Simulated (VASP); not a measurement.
Level of theory: r2SCAN meta-GGA, VASP's PBE PAW potentials (set 64) (plane waves; VASP).

The input files of a VASP run:

File POSCAR:
```
LaTe2
1
    4.4804698561     0.0000000000     0.0000000000
    0.0000000000     4.4804698561     0.0000000000
    0.0000000000     0.0000000000     9.1564184444
Te La
4 2
Direct
  1.0000000000   1.0000000000   0.0000000000
  0.5000000000   0.5000000000   0.0000000000
  0.5000000000   0.0000000000   0.6342024053
  0.0000000000   0.5000000000   0.3657975947
  0.5000000000   0.0000000000   0.2744757163
  0.0000000000   0.5000000000   0.7255242837
```

**INCAR**
```
SYSTEM = LaTe2
PREC = Accurate; ENCUT = 400; LREAL = .FALSE.
LASPH = .TRUE.
EDIFF = 1E-6; NELM = 100; ALGO = Normal
LMAXMIX = 6; LMIXTAU = .TRUE.
ISMEAR = 1; SIGMA = 0.1
METAGGA = R2SCAN
IBRION = 2; NSW = 60; ISIF = 3
EDIFFG = -0.02
LWAVE = .FALSE.; LCHARG = .FALSE.
```

### KPOINTS
```
Automatic mesh
0
Gamma
6 6 3
0 0 0
```

POTCAR, in this order: Te La (PBE.64 set). Program: vasp_std.

Output

OSZICAR:
```
...
DAV:  14    -0.170767031801E+03   -0.21669E-02   -0.19379E-03  1704   0.315E-01    0.129E-01
DAV:  15    -0.170767489031E+03   -0.45723E-03   -0.43614E-03  1792   0.555E-01    0.992E-02
DAV:  16    -0.170766948932E+03    0.54010E-03   -0.28748E-03  1824   0.484E-01    0.566E-02
DAV:  17    -0.170767217754E+03   -0.26882E-03   -0.24702E-04  2104   0.948E-02    0.418E-02
DAV:  18    -0.170767347219E+03   -0.12947E-03   -0.12294E-04  1608   0.896E-02    0.304E-02
DAV:  19    -0.170767366449E+03   -0.19230E-04   -0.66460E-05  1984   0.652E-02    0.272E-02
DAV:  20    -0.170767384950E+03   -0.18501E-04   -0.82641E-06  1584   0.190E-02    0.245E-02
DAV:  21    -0.170767386940E+03   -0.19904E-05   -0.88644E-07   808   0.112E-02    0.228E-02
DAV:  22    -0.170767406051E+03   -0.19110E-04   -0.19897E-05  1792   0.303E-02    0.113E-02
DAV:  23    -0.170767411832E+03   -0.57809E-05   -0.44944E-06  1400   0.157E-02    0.808E-03
DAV:  24    -0.170767413592E+03   -0.17601E-05   -0.81355E-07   759   0.120E-02    0.631E-03
DAV:  25    -0.170767413729E+03   -0.13679E-06   -0.53780E-07   735   0.114E-02
   1 F= -.17076741E+03 E0= -.17076615E+03  d E =-.170767E+03
       N       E                     dE             d eps       ncg     rms          rms(c)
DAV:   1    -0.171904362315E+03   -0.11369E+01   -0.46629E+01  1633   0.498E+01    0.736E+00
DAV:   2    -0.170988332800E+03    0.91603E+00   -0.93456E+00  1923   0.322E+01    0.273E+00
DAV:   3    -0.170861884945E+03    0.12645E+00   -0.57291E-01  1781   0.485E+00    0.133E+00
DAV:   4    -0.170816292337E+03    0.45593E-01   -0.31386E-01  1861   0.275E+00    0.101E+00
DAV:   5    -0.170826140048E+03   -0.98477E-02   -0.21970E-02  1917   0.109E+00    0.856E-01
DAV:   6    -0.170820778443E+03    0.53616E-02   -0.36631E-03  1952   0.447E-01    0.747E-01
DAV:   7    -0.170820748745E+03    0.29698E-04   -0.24832E-02  1552   0.100E+00    0.431E-01
DAV:   8    -0.170823947497E+03   -0.31988E-02   -0.16812E-02  1752   0.108E+00    0.272E-01
DAV:   9    -0.170827704198E+03   -0.37567E-02   -0.26323E-03  1770   0.402E-01    0.161E-01
DAV:  10    -0.170827633044E+03    0.71154E-04   -0.10643E-03  2053   0.192E-01    0.679E-02
DAV:  11    -0.170827838523E+03   -0.20548E-03   -0.52487E-04  1768   0.198E-01    0.365E-02
DAV:  12    -0.170827891527E+03   -0.53005E-04   -0.92911E-05  2088   0.683E-02    0.354E-02
DAV:  13    -0.170827895728E+03   -0.42002E-05   -0.22056E-05  1912   0.378E-02    0.140E-02
DAV:  14    -0.170827897498E+03   -0.17705E-05   -0.90723E-06  1448   0.181E-02    0.104E-02
DAV:  15    -0.170827898730E+03   -0.12321E-05   -0.79416E-07   820   0.136E-02    0.793E-03
DAV:  16    -0.170827900078E+03   -0.13482E-05   -0.27817E-07   727   0.826E-03    0.342E-03
DAV:  17    -0.170827900532E+03   -0.45328E-06   -0.17225E-07   711   0.851E-03
   2 F= -.17082790E+03 E0= -.17082837E+03  d E =-.604868E-01
       N       E                     dE             d eps       ncg     rms          rms(c)
DAV:   1    -0.171051570237E+03   -0.22367E+00   -0.79591E+00  1656   0.228E+01    0.275E+00
DAV:   2    -0.170909316030E+03    0.14225E+00   -0.47638E-01  1887   0.692E+00    0.135E+00
DAV:   3    -0.170875445358E+03    0.33871E-01   -0.20490E-01  1632   0.402E+00    0.317E-01
DAV:   4    -0.170877596087E+03   -0.21507E-02   -0.18543E-02  1794   0.104E+00    0.298E-01
DAV:   5    -0.170873455880E+03    0.41402E-02   -0.23643E-02  1701   0.103E+00    0.244E-01
DAV:   6    -0.170876340221E+03   -0.28843E-02   -0.19828E-03  2000   0.337E-01    0.223E-01
DAV:   7    -0.170876727480E+03   -0.38726E-03   -0.27071E-04  2056   0.952E-02    0.191E-01
DAV:   8    -0.170878111041E+03   -0.13836E-02   -0.24295E-03  1351   0.345E-01    0.837E-02
DAV:   9    -0.170878277870E+03   -0.16683E-03   -0.94111E-04  2144   0.280E-01    0.161E-02
DAV:  10    -0.170878332015E+03   -0.54145E-04   -0.53746E-05  1941   0.555E-02    0.131E-02
DAV:  11    -0.170878331979E+03    0.35961E-07   -0.42491E-06  1416   0.131E-02
   3 F= -.17087833E+03 E0= -.17087810E+03  d E =-.110918E+00
       N       E                     dE             d eps       ncg     rms          rms(c)
DAV:   1    -0.170878442745E+03   -0.11073E-03   -0.62959E-03  1672   0.623E-01    0.774E-02
DAV:   2    -0.170878332585E+03    0.11016E-03   -0.38438E-04  1866   0.202E-01    0.385E-02
DAV:   3    -0.170878312897E+03    0.19688E-04   -0.14533E-04  1616   0.108E-01    0.847E-03
DAV:   4    -0.170878317964E+03   -0.50677E-05   -0.16915E-05  1840   0.289E-02    0.941E-03
DAV:   5    -0.170878320535E+03   -0.25710E-05   -0.59613E-06  1528   0.173E-02    0.712E-03
DAV:   6    -0.170878324223E+03   -0.36878E-05   -0.23031E-06  1103   0.146E-02    0.351E-03
DAV:   7    -0.170878327077E+03   -0.28533E-05   -0.32510E-06   972   0.150E-02    0.141E-03
DAV:   8    -0.170878327179E+03   -0.10221E-06   -0.59205E-07   686   0.125E-02
   4 F= -.17087833E+03 E0= -.17087808E+03  d E =-.110913E+00
       N       E                     dE             d eps       ncg     rms          rms(c)
DAV:   1    -0.170879577026E+03   -0.12499E-02   -0.13436E-01  1560   0.422E+00    0.207E-01
DAV:   2    -0.170879264155E+03    0.31287E-03   -0.77659E-03  1622   0.700E-01    0.102E-01
DAV:   3    -0.170879325337E+03   -0.61181E-04   -0.79876E-04  1880   0.248E-01    0.574E-02
DAV:   4    -0.170879257087E+03    0.68249E-04   -0.35850E-04  1816   0.197E-01    0.164E-02
DAV:   5    -0.170879282512E+03   -0.25424E-04   -0.90562E-05  1424   0.709E-02    0.119E-02
DAV:   6    -0.170879291378E+03   -0.88666E-05   -0.34792E-05  1602   0.527E-02    0.783E-03
DAV:   7    -0.170879296224E+03   -0.48456E-05   -0.13413E-05  1517   0.346E-02    0.268E-03
DAV:   8    -0.170879298640E+03   -0.24161E-05   -0.23138E-06   888   0.185E-02    0.144E-03
DAV:   9    -0.170879298812E+03   -0.17254E-06   -0.68602E-07   705   0.181E-02
   5 F= -.17087930E+03 E0= -.17087912E+03  d E =-.971634E-03
       N       E                     dE             d eps       ncg     rms          rms(c)
DAV:   1    -0.170879665207E+03   -0.36657E-03   -0.75511E-02  1556   0.317E+00    0.154E-01
DAV:   2    -0.170879502420E+03    0.16279E-03   -0.44369E-03  1680   0.533E-01    0.769E-02
DAV:   3    -0.170879530111E+03   -0.27691E-04   -0.41041E-04  1781   0.179E-01    0.424E-02
DAV:   4    -0.170879494099E+03    0.36012E-04   -0.21114E-04  1848   0.151E-01    0.123E-02
DAV:   5    -0.170879506921E+03   -0.12822E-04   -0.53479E-05  1451   0.565E-02    0.923E-03
DAV:   6    -0.170879514748E+03   -0.78264E-05   -0.20779E-05  1562   0.418E-02    0.594E-03
DAV:   7    -0.170879517425E+03   -0.26778E-05   -0.66811E-06  1447   0.246E-02    0.227E-03
DAV:   8    -0.170879518600E+03   -0.11749E-05   -0.10098E-06   702   0.129E-02    0.955E-04
DAV:   9    -0.170879518711E+03   -0.11058E-06   -0.34224E-07   672   0.140E-02
   6 F= -.17087952E+03 E0= -.17087943E+03  d E =-.119153E-02
       N       E                     dE             d eps       ncg     rms          rms(c)
DAV:   1    -0.170881668675E+03   -0.21501E-02   -0.54377E-02  1764   0.151E+00    0.211E-01
DAV:   2    -0.170879647673E+03    0.20210E-02   -0.17985E-02  1808   0.115E+00    0.847E-02
DAV:   3    -0.170879678016E+03   -0.30343E-04   -0.19958E-03  2071   0.360E-01    0.526E-02
DAV:   4    -0.170879653001E+03    0.25015E-04   -0.24795E-04  1848   0.137E-01    0.254E-02
DAV:   5    -0.170879652169E+03    0.83201E-06   -0.78413E-05  1872   0.870E-02    0.146E-02
DAV:   6    -0.170879649919E+03    0.22502E-05   -0.36416E-05  1766   0.585E-02    0.802E-03
DAV:   7    -0.170879647413E+03    0.25061E-05   -0.16306E-04  1912   0.114E-01    0.130E-02
DAV:   8    -0.170879662995E+03   -0.15582E-04   -0.84441E-05  1888   0.847E-02    0.517E-03
DAV:   9    -0.170879671192E+03   -0.81977E-05   -0.63485E-06  1662   0.231E-02    0.424E-03
DAV:  10    -0.170879669992E+03    0.12000E-05   -0.10643E-06   920   0.118E-02    0.314E-03
DAV:  11    -0.170879670031E+03   -0.38290E-07   -0.22422E-06  1184   0.151E-02
   7 F= -.17087967E+03 E0= -.17087963E+03  d E =-.151320E-03
```

OUTCAR:
```
------------------------ aborting loop because EDIFF is reached ----------------------------------------
  FORCE on cell =-STRESS in cart. coord.  units (eV):
  Direction    XX          YY          ZZ          XY          YZ          ZX
  --------------------------------------------------------------------------------------
  Total       -0.0865775     -0.0865775      0.0060818      0.0000000      0.0000000      0.0000000
  in kB       -0.7140454     -0.7140454      0.0501599      0.0000000      0.0000000      0.0000000
  external PRESSURE =      -0.4593103 kB  Pullay stress =       0.0000000 kB
  volume of cell :      194.26
      direct lattice vectors                 reciprocal lattice vectors
     4.582066170  0.000000000 -0.000000000     0.218242156  0.000000000 -0.000000000
     0.000000000  4.582066170  0.000000000     0.000000000  0.218242156  0.000000000
     0.000000000  0.000000000  9.252668950     0.000000000  0.000000000  0.108076924
 POSITION                                       TOTAL-FORCE (eV/Angst)
 -----------------------------------------------------------------------------------
      4.58207      0.00000      9.25267        -0.000000     -0.000000      0.000000
      2.29103      2.29103      9.25267        -0.000000     -0.000000      0.000000
      2.29103      0.00000      5.86227        -0.000000     -0.000000     -0.011157
      4.58207      2.29103      3.39040         0.000000     -0.000000      0.011157
      2.29103      4.58207      2.52947        -0.000000     -0.000000     -0.011726
      0.00000      2.29103      6.72320         0.000000      0.000000      0.011726
 -----------------------------------------------------------------------------------
    total drift:                                0.000000     -0.000000     -0.000000
  FREE ENERGIE OF THE ION-ELECTRON SYSTEM (eV)
  ---------------------------------------------------
  free  energy   TOTEN  =      -170.8796700306 eV

  energy  without entropy=     -170.8795548802  energy(sigma->0) =     -170.87963165

 reached required accuracy - stopping structural energy minimisation
```
(Selected blocks of OUTCAR.)

**CONTCAR**
```
LaTe2
   1.00000000000000
     4.5820661699386998    0.0000000000000000   -0.0000000000000000
     0.0000000000000000    4.5820661699386998    0.0000000000000000
     0.0000000000000000    0.0000000000000000    9.2526689503675801
  Te              La
     4     2
Direct
     1.0000000000000000    0.0000000000000000    1.0000000000000000
     0.5000000000000000    0.5000000000000000    1.0000000000000000
     0.5000000000000000    0.0000000000000000    0.6335755720500732
     1.0000000000000000    0.5000000000000000    0.3664244279499268
     0.5000000000000000    1.0000000000000000    0.2733776800627968
     0.0000000000000000    0.5000000000000000    0.7266223199372032
```

OUTCAR:
```
 val. band max:        7.5218446816   @ k =   0.3333   0.3333   0.3333

 cond. band min:       7.6204216231   @ k =   0.0000   0.0000   0.0000


 Fermi energy:         7.5871021612

 k-point     1 :       0.0000    0.0000    0.0000
  band No.  band energies     occupation
      1     -26.9414      2.00000
      2     -26.9384      2.00000
      3     -10.3822      2.00000
      4     -10.2162      2.00000
      5     -10.1809      2.00000
      6     -10.1809      2.00000
      7     -10.1655      2.00000
      8     -10.1655      2.00000
      9      -5.8015      2.00000
     10      -3.8305      2.00000
     11      -3.4425      2.00000
     12      -2.2626      2.00000
     13       3.0117      2.00000
     14       3.0153      2.00000
     15       3.0153      2.00000
     16       4.1270      2.00000
     17       5.1622      2.00000
     18       5.1622      2.00000
     19       5.1969      2.00000
     20       6.2746      2.00000
     21       6.2746      2.00000
     22       7.0318      2.00000
     23       7.6204      0.46926
     24       8.2875     -0.00000
     25       8.2875     -0.00000
     26       8.8145     -0.00000
     27       9.0329     -0.00000

 k-point     2 :       0.1667    0.0000    0.0000
  band No.  band energies     occupation
      1     -26.9396      2.00000
      2     -26.9370      2.00000
      3     -10.3600      2.00000
      4     -10.2357      2.00000
      5     -10.2208      2.00000
      6     -10.2127      2.00000
      7     -10.1737      2.00000
      8     -10.1604      2.00000
      9      -5.6273      2.00000
     10      -3.7344      2.00000
     11      -3.3649      2.00000
     12      -2.6476      2.00000
     13       2.9138      2.00000
     14       3.2222      2.00000
     15       3.3804      2.00000
     16       4.2414      2.00000
     17       4.9120      2.00000
     18       4.9662      2.00000
     19       5.0447      2.00000
     20       5.8332      2.00000
     21       5.8815      2.00000
...
```

Energy and stress use the plane-wave basis of the starting cell. Unless said otherwise, spin-orbit coupling is left out, though it shifts the bands of the heavy elements here.

The structure comes from a measured LaTe2 entry (P4/nmm) of the Crystallography Open Database, whose conditions weren't checked. This run relaxes it. Symmetry was kept, so distortions that lower it aren't found. The start is the result of an earlier pass.
